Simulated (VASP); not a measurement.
# Sb2O3 (Valentinite): structure and properties in VASP, part 3 of 4

What structure does Sb2O3 (Valentinite) take at this level, and what are its properties? The start is a cell from a database of measured crystal structures.

VASP 6.6.1; LDA; plane waves and PAW (Sb, O).

So far, gap on the k-mesh (eV): step 2 (full relaxation (LDA)) 1.55. The relaxed cell has a, b, c = 4.782, 12.088, 5.313 Å (conventional setting).

### 4. Density, ELF and potential (LDA)

The relaxed cell gets a fresh self-consistent run, on a basis set for its own volume, to fix the density and to check the remaining stress.

INCAR reads:

```
SYSTEM = Sb2O3
PREC = Accurate
ENCUT = 520
EDIFF = 1E-06
NELM = 100
ISMEAR = 0
SIGMA = 0.05
LREAL = .FALSE.
ALGO = Normal
GGA = CA
NBANDS = 76
LORBIT = 11
LWAVE = .FALSE.
LCHARG = .TRUE.
NCORE = 2
ISIF = 2
LELF = .TRUE.
LVHAR = .TRUE.
```

POSCAR reads:

```
Sb2O3
1.0
    4.7819833639      0.0000000000      0.0000000000
    0.0000000000     12.0879556440      0.0000000000
    0.0000000000      0.0000000000      5.3134953360
Sb O
8 12
Direct
    0.0289015802      0.1274377817      0.1798682476
    0.4710984198      0.3725622183      0.1798682476
    0.5289015802      0.8725622183      0.3201317524
    0.9710984198      0.6274377817      0.3201317524
    0.9710984198      0.8725622183      0.8201317524
    0.5289015802      0.6274377817      0.8201317524
    0.4710984198      0.1274377817      0.6798682476
    0.0289015802      0.3725622183      0.6798682476
    0.2500000000      0.2500000000      0.9990371949
    0.7500000000      0.7500000000      0.5009628051
    0.7500000000      0.7500000000      0.0009628051
    0.2500000000      0.2500000000      0.4990371949
    0.1439451238      0.0555362401      0.8473217566
    0.3560548762      0.4444637599      0.8473217566
    0.6439451238      0.9444637599      0.6526782434
    0.8560548762      0.5555362401      0.6526782434
    0.8560548762      0.9444637599      0.1526782434
    0.6439451238      0.5555362401      0.1526782434
    0.3560548762      0.0555362401      0.3473217566
    0.1439451238      0.4444637599      0.3473217566
```

KPOINTS reads:

```
Automatic mesh
0
Gamma
4 2 4
0 0 0
```

The projector-augmented-wave data sets are Sb and O (LDA family, release 64).

Run with:

```sh
mpirun -np 8 vasp_std
```

Log:

```text
[banner, memory and clock lines left out]
running    8 mpi-ranks, on    1 nodes
 distrk:  each k-point on    8 cores,    1 groups
 distr:  one band on    2 cores,    4 groups

 POSCAR found type information on POSCAR SbO
 POSCAR found :  2 types and      20 ions
 [... a notice as in an earlier step ...]

 LDA part: xc-table for (Slater(with rela. corr.)+CA(PZ))
 , standard interpolation
 POSCAR, INCAR and KPOINTS ok, starting setup
 FFT: planning ... GRIDC
 FFT: planning ... GRID_SOFT
 FFT: planning ... GRID
 WAVECAR not read
 entering main loop
       N       E                     dE             d eps       ncg     rms          rms(c)
DAV:   1     0.973659031806E+03    0.97366E+03   -0.48453E+04  2736   0.132E+03
DAV:   2    -0.366657043411E+02   -0.10103E+04   -0.96217E+03  3552   0.286E+02
DAV:   3    -0.152908494544E+03   -0.11624E+03   -0.11437E+03  3080   0.118E+02
DAV:   4    -0.155875450500E+03   -0.29670E+01   -0.29443E+01  3440   0.194E+01
DAV:   5    -0.155963659585E+03   -0.88209E-01   -0.88064E-01  3464   0.317E+00    0.301E+01
DAV:   6    -0.134914440497E+03    0.21049E+02   -0.99173E+01  2896   0.383E+01    0.171E+01
DAV:   7    -0.134680377597E+03    0.23406E+00   -0.86388E+00  3104   0.101E+01    0.574E+00
[... 1 cycle as in an earlier step ...]
DAV:   9    -0.134333734456E+03    0.96626E-01   -0.10058E-01  3296   0.145E+00    0.586E-01
DAV:  10    -0.134333238860E+03    0.49560E-03   -0.13040E-02  3316   0.469E-01    0.183E-01
[... 2 cycles as in an earlier step ...]
DAV:  13    -0.134333392362E+03   -0.26139E-05   -0.22701E-04  3192   0.524E-02    0.323E-02
DAV:  14    -0.134333391445E+03    0.91691E-06   -0.23731E-05  3264   0.199E-02    0.180E-02
DAV:  15    -0.134333390150E+03    0.12948E-05   -0.10216E-05  3084   0.125E-02    0.469E-03
DAV:  16    -0.134333390056E+03    0.94582E-07   -0.10264E-06  1680   0.438E-03
   1 F= -.13433339E+03 E0= -.13433339E+03  d E =-.633089E-15
```

Wall time 64 s (8 MPI ranks of Intel Xeon Platinum 8259CL at 2.50GHz (Skylake/Cascade Lake), shared host); peak memory 1.4 GiB; 8.5 min of CPU time.

From OUTCAR (step 4):

```text
 Found     18 irreducible k-points:

   NELECT =     112.0000    total number of electrons

 E-fermi :   6.2910

  Total        0.0993763      0.0840318      0.1982267      0.0000000      0.0000000      0.0000000
  in kB        0.5183845      0.4383419      1.0340262      0.0000000      0.0000000      0.0000000
  external PRESSURE =       0.6635842 kB  Pullay stress =       0.0000000 kB

  FREE ENERGIE OF THE ION-ELECTRON SYSTEM (eV)
  ---------------------------------------------------
  free  energy   TOTEN  =      -134.3333900559 eV

  energy  without entropy=     -134.3333900559  energy(sigma->0) =     -134.33339006

[... 18 parts as in an earlier step ...]
```

This step gave:

| Quantity | Value |
| --- | --- |
| SCF cycles | 16 |

Valence electrons inside each PAW sphere by angular momentum. Sphere charges, by row:

```csv
atom,s (e),p (e),d (e),tot (e)
Sb1,1.233,0.929,0.134,2.296
Sb2,1.233,0.929,0.134,2.296
Sb3,1.233,0.929,0.134,2.296
Sb4,1.233,0.929,0.134,2.296
Sb5,1.233,0.929,0.134,2.296
Sb6,1.233,0.929,0.134,2.296
Sb7,1.233,0.929,0.134,2.296
Sb8,1.233,0.929,0.134,2.296
O9,1.569,3.451,0,5.021
O10,1.569,3.451,0,5.021
O11,1.569,3.451,0,5.021
O12,1.569,3.451,0,5.021
O13,1.566,3.453,0,5.019
O14,1.566,3.453,0,5.019
O15,1.566,3.453,0,5.019
O16,1.566,3.453,0,5.019
O17,1.566,3.453,0,5.019
O18,1.566,3.453,0,5.019
O19,1.566,3.453,0,5.019
O20,1.566,3.453,0,5.019
```

ELF in the ab plane at fractional z = 0.153, with atoms of Sb and O within 0.2 Å of it. It is the smooth field of the valence electrons, not physical close to the nuclei.

Values, 24 rows by 14 columns, each cell a mean:
```
0.68 0.27 0.05 0.03 0.07 0.13 0.17 0.15 0.21 0.51 0.80 0.75 0.70 0.81
0.75 0.36 0.07 0.08 0.34 0.59 0.68 0.54 0.40 0.57 0.79 0.64 0.57 0.79
0.52 0.19 0.07 0.27 0.77 0.93 0.94 0.82 0.55 0.42 0.55 0.67 0.73 0.72
0.13 0.06 0.08 0.38 0.83 0.94 0.94 0.83 0.56 0.29 0.17 0.17 0.20 0.20
0.03 0.03 0.05 0.23 0.59 0.76 0.70 0.48 0.33 0.32 0.36 0.30 0.18 0.08
0.07 0.06 0.05 0.06 0.14 0.21 0.19 0.16 0.31 0.56 0.70 0.66 0.47 0.20
0.29 0.41 0.39 0.20 0.06 0.03 0.03 0.08 0.24 0.47 0.61 0.58 0.40 0.24
0.77 0.88 0.85 0.58 0.17 0.05 0.04 0.05 0.08 0.12 0.18 0.24 0.32 0.51
0.92 0.96 0.93 0.67 0.19 0.07 0.14 0.34 0.42 0.39 0.31 0.27 0.41 0.72
0.84 0.90 0.81 0.44 0.09 0.11 0.43 0.77 0.79 0.73 0.74 0.61 0.46 0.58
0.43 0.43 0.28 0.10 0.04 0.14 0.55 0.82 0.67 0.49 0.74 0.74 0.46 0.32
0.10 0.14 0.12 0.07 0.04 0.07 0.31 0.69 0.80 0.81 0.80 0.62 0.26 0.09
0.24 0.36 0.32 0.20 0.13 0.14 0.21 0.35 0.45 0.46 0.38 0.20 0.06 0.06
0.33 0.44 0.40 0.32 0.31 0.42 0.58 0.70 0.68 0.57 0.36 0.12 0.04 0.09
0.15 0.22 0.24 0.29 0.45 0.63 0.72 0.84 0.92 0.94 0.86 0.45 0.08 0.05
0.03 0.06 0.11 0.24 0.45 0.64 0.75 0.89 0.96 0.98 0.95 0.62 0.13 0.02
0.06 0.16 0.32 0.45 0.49 0.49 0.57 0.79 0.91 0.92 0.78 0.35 0.07 0.03
0.15 0.30 0.52 0.64 0.61 0.45 0.29 0.34 0.46 0.42 0.22 0.12 0.14 0.14
0.44 0.39 0.50 0.60 0.56 0.39 0.18 0.07 0.06 0.08 0.24 0.56 0.72 0.66
0.79 0.62 0.51 0.41 0.29 0.16 0.06 0.02 0.03 0.21 0.72 0.94 0.96 0.93
0.81 0.72 0.60 0.35 0.18 0.11 0.08 0.04 0.04 0.26 0.82 0.96 0.97 0.93
0.77 0.66 0.51 0.35 0.32 0.33 0.31 0.15 0.05 0.11 0.51 0.81 0.88 0.87
0.48 0.37 0.26 0.24 0.33 0.43 0.43 0.21 0.05 0.04 0.14 0.29 0.43 0.51
0.31 0.13 0.08 0.10 0.19 0.27 0.24 0.10 0.06 0.19 0.49 0.64 0.66 0.57
```
Columns run along a (4.8 Å), rows up along b (12.1 Å). Atoms in or near the plane, at fractional coordinates: Sb at (0.03, 0.13), Sb at (0.47, 0.37), O at (0.86, 0.94), O at (0.64, 0.56).

Valence density in the ab plane at fractional z = 0.153, with atoms of Sb and O within 0.2 Å of it. It is the smooth field of the valence electrons, not physical close to the nuclei.

Ten steps, logarithmic in the rise over the least value, from '_' (-0.1 e/Å³) to '@' (7.0 e/Å³), each cell a mean:
```
++--::::::::::----==**%%@@%%
++--::::::------====##@@@@%%
==--::::----========++****++
::::::::----======----------
::::::::::--------====----::
::::::::::::::----==++++==--
----::::::::::::--========--
==----::::::::::::--------==
====----::::::--============
====--::::::--++##%%##++====
----::::::::==##@@@@%%**==--
::::::::::::--++##%%**==--::
--------------======----::::
------==------====----::::::
::----------..::====--::::::
::::----==--::::====--::::::
::::--============----::::::
----==++++==------::::::::::
--====++==----::::::::------
--======----::::::::----====
__::------::::::::::--====--
::----==------::::::----==--
==------------::::::::--====
==------------::::--==++++++
```
Columns run along a (4.8 Å), rows up along b (12.1 Å). Atoms in or near the plane, at fractional coordinates: Sb at (0.03, 0.13), Sb at (0.47, 0.37), O at (0.86, 0.94), O at (0.64, 0.56).

Electrostatic potential energy in the ab plane at fractional z = 0.153, with atoms of Sb and O within 0.2 Å of it. With pseudopotentials it is smooth inside the atoms' cores, unlike the true potential.

Values in eV, 24 rows by 14 columns, each cell a mean:
```
  0   3   4   4   4   3   1   1   1   1  -9 -40 -46 -28
  0   4   4   3   2  -1  -5  -8  -6  -4 -16 -50 -52 -37
  3   4   4   3   0  -5 -16 -27 -22 -10  -4  -9 -11  -2
  4   4   4   3   1  -4 -12 -22 -18  -8  -2   1   3   3
  4   4   4   3   2   0  -2  -4  -3  -1   1   2   4   4
  3   3   4   4   4   3   2   2   2   2   1   2   3   3
  1   2   3   3   4   4   4   4   4   3   2   1   1   0
 -8  -4   0   3   3   4   4   4   4   3   1  -2  -5  -9
-24 -11  -2   2   3   4   4   3   2   1  -1  -5 -15 -27
-17  -8  -2   2   3   4   4  -3 -23 -32 -18  -6 -10 -19
 -3  -1   1   3   4   4   3 -15 -50 -53 -43  -6  -2  -3
  3   3   4   4   4   3   2  -3 -20 -27 -11   2   3   3
  5   4   4   2   0  -3  -6  -5  -2   0   3   4   5   5
  5   4   2  -2 -14 -39 -55 -53 -32  -9   0   3   5   5
  5   4   1  -6 -38 -71 -77 -77 -66 -26  -2   3   4   5
  5   4   1  -5 -33 -67 -76 -75 -59 -22  -1   3   4   5
  4   4   3  -1  -8 -24 -38 -35 -19  -4   1   3   4   4
  2   2   1   0   0  -1  -1  -1   0   2   3   3   3   3
-10  -8  -4  -1   1   3   3   3   4   4   3   2  -1  -6
-61 -55 -32  -8   0   3   4   5   4   4   2  -2 -19 -47
-77 -77 -64 -21  -2   2   4   5   5   4   1  -9 -45 -75
-76 -73 -53 -15  -1   3   5   5   5   4   1  -6 -35 -68
-32 -27 -13  -2   2   4   5   5   5   5   3   0  -6 -21
 -1  -1   1   3   4   4   4   4   4   4   3   0  -2  -2
```
Columns run along a (4.8 Å; values clipped at the 3rd and 97th percentile), rows up along b (12.1 Å). Atoms in or near the plane, at fractional coordinates: Sb at (0.03, 0.13), Sb at (0.47, 0.37), O at (0.86, 0.94), O at (0.64, 0.56).

In this run the pressure is 0.07 GPa, small enough to go on.

### 5. Band structure (LDA)

Levels along the symmetry lines show where the bands peak and cross; KPOINTS_OPT computes them in the converged potential.

INCAR reads:

```
SYSTEM = Sb2O3
PREC = Accurate
ENCUT = 520
EDIFF = 1E-06
NELM = 100
ISMEAR = 0
SIGMA = 0.05
LREAL = .FALSE.
ALGO = Normal
GGA = CA
NBANDS = 100
LORBIT = 11
LWAVE = .FALSE.
LCHARG = .FALSE.
KPAR = 4
NCORE = 2
```

POSCAR is that of step 4.

KPOINTS is that of step 4.

KPOINTS_OPT reads:

```
Line mode
12
Line-mode
Reciprocal
  0.00000000   0.00000000   0.00000000 GAMMA
 -0.50000000   0.00000000   0.00000000 X

 -0.50000000   0.00000000   0.00000000 X
 -0.50000000   0.00000000  -0.50000000 S

 -0.50000000   0.00000000  -0.50000000 S
  0.00000000   0.00000000  -0.50000000 Y

  0.00000000   0.00000000  -0.50000000 Y
  0.00000000   0.00000000   0.00000000 GAMMA

  0.00000000   0.00000000   0.00000000 GAMMA
  0.00000000  -0.50000000   0.00000000 Z

  0.00000000  -0.50000000   0.00000000 Z
 -0.50000000  -0.50000000   0.00000000 U

 -0.50000000  -0.50000000   0.00000000 U
 -0.50000000  -0.50000000  -0.50000000 R

 -0.50000000  -0.50000000  -0.50000000 R
  0.00000000  -0.50000000  -0.50000000 T

  0.00000000  -0.50000000  -0.50000000 T
  0.00000000  -0.50000000   0.00000000 Z

  0.00000000   0.00000000  -0.50000000 Y
  0.00000000  -0.50000000  -0.50000000 T

 -0.50000000  -0.50000000   0.00000000 U
 -0.50000000   0.00000000   0.00000000 X

 -0.50000000   0.00000000  -0.50000000 S
 -0.50000000  -0.50000000  -0.50000000 R
```

Run with:

```sh
mpirun -np 8 vasp_std
```

Log:

```text
[... set-up lines as in an earlier step ...]
 entering main loop
       N       E                     dE             d eps       ncg     rms          rms(c)
DAV:   1     0.794384816361E+03    0.79438E+03   -0.46771E+04  3600   0.100E+03
DAV:   2    -0.646389434420E+02   -0.85902E+03   -0.79290E+03  4768   0.228E+02
DAV:   3    -0.154623487877E+03   -0.89985E+02   -0.88233E+02  4240   0.840E+01
DAV:   4    -0.155949020811E+03   -0.13255E+01   -0.13225E+01  4144   0.114E+01
DAV:   5    -0.155965928054E+03   -0.16907E-01   -0.16904E-01  4184   0.130E+00    0.302E+01
DAV:   6    -0.134952053918E+03    0.21014E+02   -0.59166E+01  3852   0.291E+01    0.173E+01
DAV:   7    -0.134698311519E+03    0.25374E+00   -0.74746E+00  3968   0.757E+00    0.587E+00
DAV:   8    -0.134432812812E+03    0.26550E+00   -0.63227E-01  4060   0.259E+00    0.249E+00
DAV:   9    -0.134334957283E+03    0.97856E-01   -0.64029E-02  4208   0.111E+00    0.526E-01
DAV:  10    -0.134333581187E+03    0.13761E-02   -0.11596E-02  3968   0.482E-01    0.161E-01
DAV:  11    -0.134333688734E+03   -0.10755E-03   -0.17503E-03  4016   0.131E-01    0.152E-01
DAV:  12    -0.134333388399E+03    0.30033E-03   -0.73971E-04  4076   0.996E-02    0.244E-02
DAV:  13    -0.134333394515E+03   -0.61157E-05   -0.12662E-04  4152   0.345E-02    0.355E-02
DAV:  14    -0.134333390154E+03    0.43612E-05   -0.10838E-05  4076   0.122E-02    0.168E-02
DAV:  15    -0.134333390067E+03    0.86839E-07   -0.30220E-06  3288   0.509E-03
   1 F= -.13433339E+03 E0= -.13433339E+03  d E =-.369046E-15
 Start KPOINTS_OPT (optional k-point list driver)
k-point batch [1-18\144]
       N       E                     dE             ncg
DAV:   1     0.131646198197E+05   -0.17045E+05     3600
DAV:   2    -0.110809316542E+04   -0.14273E+05     4760
DAV:   3    -0.258333261025E+04   -0.14752E+04     4252
DAV:   4    -0.260446818312E+04   -0.21136E+02     4224
DAV:   5    -0.260470235870E+04   -0.23418E+00     4232
DAV:   6    -0.260470664146E+04   -0.42828E-02     4216
DAV:   7    -0.260470675255E+04   -0.11108E-03     4328
DAV:   8    -0.260470675615E+04   -0.36016E-05     3504
DAV:   9    -0.260470675633E+04   -0.17842E-06     2832
[...]
k-point batch [127-144\144]
       N       E                     dE             ncg
DAV:   1     0.131479109257E+05   -0.39266E+05     3600
DAV:   2    -0.115709659720E+04   -0.14305E+05     4792
DAV:   3    -0.261067261700E+04   -0.14536E+04     4348
DAV:   4    -0.263188155704E+04   -0.21209E+02     4104
DAV:   5    -0.263211357851E+04   -0.23202E+00     4288
DAV:   6    -0.263211783458E+04   -0.42561E-02     4060
DAV:   7    -0.263211794489E+04   -0.11031E-03     4312
DAV:   8    -0.263211794844E+04   -0.35533E-05     3324
DAV:   9    -0.263211794862E+04   -0.18116E-06     2864
```

Run time: 6.9 min. Hardware: 8 MPI ranks; peak memory 4.2 GiB.

From OUTCAR (step 5):

```text
   k-points           NKPTS =     18   k-points in BZ     NKDIM =     18   number of bands    NBANDS=    100

   NELECT =     112.0000    total number of electrons

 E-fermi :   6.2934

 k-point     1 :       0.0000    0.0000    0.0000
  band No.  band energies     occupation
    ...
     52       4.5737      2.00000
     53       4.7006      2.00000
     54       5.2635      2.00000
     55       5.7779      2.00000
     56       6.0265      2.00000
     57       7.5799      0.00000
     58       8.0642      0.00000
     59       8.1725      0.00000
     60       9.0232      0.00000
     61       9.2971      0.00000
    ...

  Total        0.1098226      0.0919148      0.2068158      0.0000000      0.0000000      0.0000000
  in kB        0.5728768      0.4794625      1.0788300      0.0000000      0.0000000      0.0000000
  external PRESSURE =       0.7103898 kB  Pullay stress =       0.0000000 kB

 POSITION                                       TOTAL-FORCE (eV/Angst)
 -----------------------------------------------------------------------------------
      0.13821      1.54046      0.95573        -0.003758     -0.006967      0.001027
      2.25278      4.50352      0.95573         0.003758      0.006967      0.001027
      2.52920     10.54749      1.70102        -0.003758      0.006967     -0.001027
      4.64378      7.58444      1.70102         0.003758     -0.006967     -0.001027
      4.64378     10.54749      4.35777         0.003758      0.006967     -0.001027
      2.52920      7.58444      4.35777        -0.003758     -0.006967     -0.001027
      2.25278      1.54046      3.61248         0.003758     -0.006967      0.001027
      0.13821      4.50352      3.61248        -0.003758      0.006967      0.001027
      1.19550      3.02199      5.30838        -0.000000      0.000000      0.001700
      3.58649      9.06597      2.66186        -0.000000      0.000000     -0.001700
      3.58649      9.06597      0.00512        -0.000000      0.000000     -0.001700
      1.19550      3.02199      2.65163        -0.000000      0.000000      0.001700
      0.68834      0.67132      4.50224        -0.001085      0.006071     -0.004585
      1.70265      5.37266      4.50224         0.001085     -0.006071     -0.004585
      3.07933     11.41664      3.46800        -0.001085     -0.006071      0.004585
      4.09364      6.71530      3.46800         0.001085      0.006071      0.004585
      4.09364     11.41664      0.81126         0.001085     -0.006071      0.004585
      3.07933      6.71530      0.81126        -0.001085      0.006071      0.004585
      1.70265      0.67132      1.84549         0.001085      0.006071     -0.004585
      0.68834      5.37266      1.84549        -0.001085     -0.006071     -0.004585
 -----------------------------------------------------------------------------------
    total drift:                                0.000000      0.000000     -0.000000

  FREE ENERGIE OF THE ION-ELECTRON SYSTEM (eV)
  ---------------------------------------------------
  free  energy   TOTEN  =      -134.3333900672 eV

  energy  without entropy=     -134.3333900672  energy(sigma->0) =     -134.33339007

[... 8 parts as in an earlier step ...]

[... 8 further parts left out ...]
```

Spin-orbit coupling is off here; with elements this heavy it splits and shifts levels by tenths of an eV or more.

This step gave:

```
SCF cycles                        : 15
bands                             : 100
Fermi energy                      : 6.293 eV
pressure                          : 0.07104 GPa
least gap on mesh and path        : 1.553 eV
least direct gap on mesh and path : 1.553 eV
```

Electronic bands along the path, in eV, zero at the valence-band top; v1 is the highest filled band, c1 the lowest empty one:

```csv
point,v4,v3,v2,v1,c1,c2,c3,c4
Γ,-1.33,-0.76,-0.25,0.00,1.55,2.04,2.15,3.00
0.45 of the way,-1.25,-0.72,-0.32,-0.31,2.20,2.45,2.64,2.73
X,-0.98,-0.98,-0.86,-0.86,2.98,2.98,3.12,3.12
0.45 of the way,-0.92,-0.92,-0.78,-0.78,2.64,2.64,2.97,2.97
S,-0.77,-0.77,-0.77,-0.77,2.87,2.87,2.87,2.87
0.45 of the way,-1.10,-1.10,-0.68,-0.68,3.11,3.11,3.25,3.25
Y,-1.25,-1.25,-0.62,-0.62,3.08,3.08,3.28,3.28
0.45 of the way,-1.07,-1.02,-0.79,-0.24,2.32,2.56,2.81,3.32
Γ,-1.33,-0.76,-0.25,0.00,1.55,2.04,2.15,3.00
0.45 of the way,-1.38,-0.80,-0.26,-0.11,1.64,2.08,2.20,3.03
Z,-1.05,-1.05,-0.26,-0.26,1.87,1.87,2.69,2.69
0.45 of the way,-1.04,-1.04,-0.28,-0.28,2.32,2.32,2.90,2.90
U,-0.88,-0.88,-0.83,-0.83,2.83,2.83,3.21,3.21
0.45 of the way,-0.84,-0.84,-0.79,-0.79,2.78,2.78,2.82,2.82
R,-0.81,-0.81,-0.75,-0.75,2.93,2.93,3.03,3.03
0.45 of the way,-0.87,-0.87,-0.73,-0.73,3.10,3.10,3.29,3.29
T,-0.90,-0.90,-0.90,-0.90,3.26,3.26,3.26,3.26
0.55 of the way,-1.40,-1.40,-0.41,-0.41,2.43,2.43,2.98,2.98
Z,-1.05,-1.05,-0.26,-0.26,1.87,1.87,2.69,2.69
jump to Y,-1.25,-1.25,-0.62,-0.62,3.08,3.08,3.28,3.28
0.55 of the way,-1.11,-1.11,-0.72,-0.72,3.16,3.16,3.29,3.29
T,-0.90,-0.90,-0.90,-0.90,3.26,3.26,3.26,3.26
jump to U,-0.88,-0.88,-0.83,-0.83,2.83,2.83,3.21,3.21
0.55 of the way,-0.95,-0.95,-0.84,-0.84,2.90,2.90,3.17,3.17
X,-0.98,-0.98,-0.86,-0.86,2.98,2.98,3.12,3.12
jump to S,-0.77,-0.77,-0.77,-0.77,2.87,2.87,2.87,2.87
```

Of the projections kept (Sb, O), the largest for each band there; the rest of the weight can lie on other orbitals:

```csv
point,v4,v3,v2,v1,c1,c2,c3,c4
Γ,O 0.66,O 0.59,O 0.58,O 0.60,Sb 0.73,Sb 0.59,Sb 0.60,Sb 0.71
X,O 0.69,O 0.69,O 0.73,O 0.73,Sb 0.64,Sb 0.64,Sb 0.57,Sb 0.57
S,O 0.69,O 0.69,O 0.69,O 0.69,Sb 0.58,Sb 0.58,Sb 0.58,Sb 0.58
Y,O 0.69,O 0.69,O 0.67,O 0.67,Sb 0.66,Sb 0.66,Sb 0.57,Sb 0.57
Γ,O 0.66,O 0.59,O 0.58,O 0.60,Sb 0.73,Sb 0.59,Sb 0.60,Sb 0.71
Z,O 0.54,O 0.54,O 0.55,O 0.55,Sb 0.64,Sb 0.64,Sb 0.56,Sb 0.56
```

The path finds the gap of the mesh within 0.02 eV, so the mesh comes close to both band edges.

(Continued in part 4 of 4.)

[Lines on the potential files, build, host, timing and source positions are cut from VASP's logs without a mark.]

[Logs are printed without paths, hosts, clocks, repeated set-up lines and the standing remarks that a program may print on its own settings, such as how far it seeks lower states.]

[Hosts, paths, dates, database ids (printed as entryN), source tags and the programs' standing remarks are cut or masked in the printed files.]

[A measured line is paired with the nearest computed mode of its activity, which favours agreement.]

[In band tables of VASP the shares of atoms and orbitals are scaled to a sum of 1 inside the atoms' spheres.]
